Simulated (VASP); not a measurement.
VASP ran on this input.

### KPOINTS
```
Automatic mesh
0
Gamma
3 5 3
0 0 0
```

POSCAR:
```
GePt
1
    5.8435010000     0.0000000000     0.0000000000
    0.0000000000     3.7867260000     0.0000000000
    0.0000000000     0.0000000000     6.2044560000
Ge Pt
4 4
Direct
  0.8139300000   0.7500000000   0.5880100000
  0.1860700000   0.2500000000   0.4119900000
  0.6860700000   0.2500000000   0.0880100000
  0.3139300000   0.7500000000   0.9119900000
  0.0018500000   0.7500000000   0.1927100000
  0.9981500000   0.2500000000   0.8072900000
  0.4981500000   0.2500000000   0.6927100000
  0.5018500000   0.7500000000   0.3072900000
```

### INCAR
```
# general
SYSTEM        = GePt
PREC          = Accurate
ENCUT         = 300
LREAL         = .FALSE.
LASPH         = .TRUE.

# electronic loop
EDIFF         = 1E-6
NELM          = 100
ALGO          = Normal
LMAXMIX       = 6

# smearing
ISMEAR        = 0
SIGMA         = 0.272

# functional
GGA           = PE
GGA_COMPAT    = .FALSE.

# spin
MAGMOM        = 24*0.0
LSORBIT       = .TRUE.
LNONCOLLINEAR = .TRUE.

# ions
ISIF          = 2

# output
LWAVE         = .FALSE.
LCHARG        = .FALSE.
LORBIT        = 11
```

POTCAR, in this order: Ge_d Pt (PBE.64 set). Program: vasp_ncl.

Translate this PBE+SOC calculation to Quantum ESPRESSO's pw.x.

One equivalent input (not run):
```
&CONTROL
  calculation = 'scf'
  pseudo_dir = './pseudo'
  outdir = './out'
  tprnfor = .true.
  tstress = .true.
/
&SYSTEM
  ibrav = 0
  nat = 8
  ntyp = 2
  ecutwfc = 84
  occupations = 'smearing'
  smearing = 'gaussian'
  degauss = 0.01999
  input_dft = 'pbe'
  noncolin = .true.
  lspinorb = .true.
/
&ELECTRONS
  conv_thr = 7.3e-08
  electron_maxstep = 100
/
ATOMIC_SPECIES
  Ge 72.630 Ge.upf
  Pt 195.084 Pt.upf
CELL_PARAMETERS angstrom
     5.8435010    0.0000000    0.0000000
     0.0000000    3.7867260    0.0000000
     0.0000000    0.0000000    6.2044560
ATOMIC_POSITIONS crystal
  Ge   0.8139300  0.7500000  0.5880100
  Ge   0.1860700  0.2500000  0.4119900
  Ge   0.6860700  0.2500000  0.0880100
  Ge   0.3139300  0.7500000  0.9119900
  Pt   0.0018500  0.7500000  0.1927100
  Pt   0.9981500  0.2500000  0.8072900
  Pt   0.4981500  0.2500000  0.6927100
  Pt   0.5018500  0.7500000  0.3072900
K_POINTS automatic
  3 5 3 0 0 0
```
The two are equivalent in intent, not identical: the potentials are each code's own (VASP's PAW set, PseudoDojo norm-conserving files, fully relativistic, in pw.x), so ENCUT and ecutwfc are chosen apart and not converted; conv_thr bounds pw.x's estimated SCF error, while EDIFF bounds the energy change between steps.

The structure comes from a computed database's GePt entry; how it stands against other phases isn't given here. The cell was not relaxed at this level. The k-mesh is coarse (spacing up to 0.36 per Å, 2π included), so the numbers may not be converged in it. The run is one of a series of settings (GGA_COMPAT = .FALSE., LNONCOLLINEAR = .TRUE., LSORBIT = .TRUE., MAGMOM = 0.0 0.0 0.0 0.0 0.0 0.0 0.0 0.0 0.0 0.0 0.0 0.0 0.0 0.0 0.0 0.0 0.0 0.0 0.0 0.0 0.0 0.0 0.0 0.0, program vasp_ncl against the base run), some of them coarse on purpose.
